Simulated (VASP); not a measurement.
Calculation: PBEsol GGA, VASP's PBE PAW potentials (set 64) (plane waves; VASP).

Input for VASP

**POSCAR**
```
ZrAl3
1
   -2.0434730000     2.0434730000     8.8210580000
    2.0434730000    -2.0434730000     8.8210580000
    2.0434730000     2.0434730000    -8.8210580000
Zr Al
2 6
Direct
  0.1187900000   0.1187900000   0.0000000000
  0.8812100000   0.8812100000   0.0000000000
  0.0000000000   0.5000000000   0.5000000000
  0.5000000000   0.0000000000   0.5000000000
  0.2500000000   0.7500000000   0.5000000000
  0.7500000000   0.2500000000   0.5000000000
  0.3747100000   0.3747100000   0.0000000000
  0.6252900000   0.6252900000   0.0000000000
```

KPOINTS:
```
Automatic mesh
0
Gamma
7 7 7
0 0 0
```

**INCAR**
```
! general
SYSTEM   =  ZrAl3
PREC     =  Accurate
ENCUT    =  300
LREAL    =  .FALSE.   ! projection in real space or not
LASPH    =  .TRUE.

! electronic loop
EDIFF    =  1E-6
NELM     =  100   ! most electronic steps
ALGO     =  Normal   ! blocked Davidson
LMAXMIX  =  4   ! l cut-off of mixed one-centre charges

! smearing
ISMEAR   =  -1   ! Fermi-Dirac
SIGMA    =  0.1   ! width (eV)

! functional
GGA      =  PS   ! PBEsol

! ions
ISIF     =  2   ! forces and stress, cell fixed

! output
LWAVE    =  .FALSE.
LCHARG   =  .FALSE.
```

POTCAR, in this order: Zr_sv Al (PBE.64 set). Program: vasp_std.

Question: What will the output report for the number of irreducible k-points (NKPTS), largest plane-wave count, number of space-group operations, FFT grid (NGX, NGY, NGZ)?

Answer: 
```yaml
number of irreducible k-points (NKPTS): 40
largest_plane_wave_count: 1760
number_of_space_group_operations: 16
FFT grid (NGX, NGY, NGZ): 54 × 54 × 54
```

The structure comes from a computed database's ZrAl3 entry, with the cell stretched beyond its equilibrium size; how it stands against other phases isn't given here. The cell was not relaxed at this level. The k-mesh is coarse (spacing up to 0.31 per Å, 2π included), so energies from this run may not be converged in it. The run is one of a series of settings (GGA = PS, POTCAR Zr_sv Al (PBE.64 set) against the base run), some of them coarse on purpose.
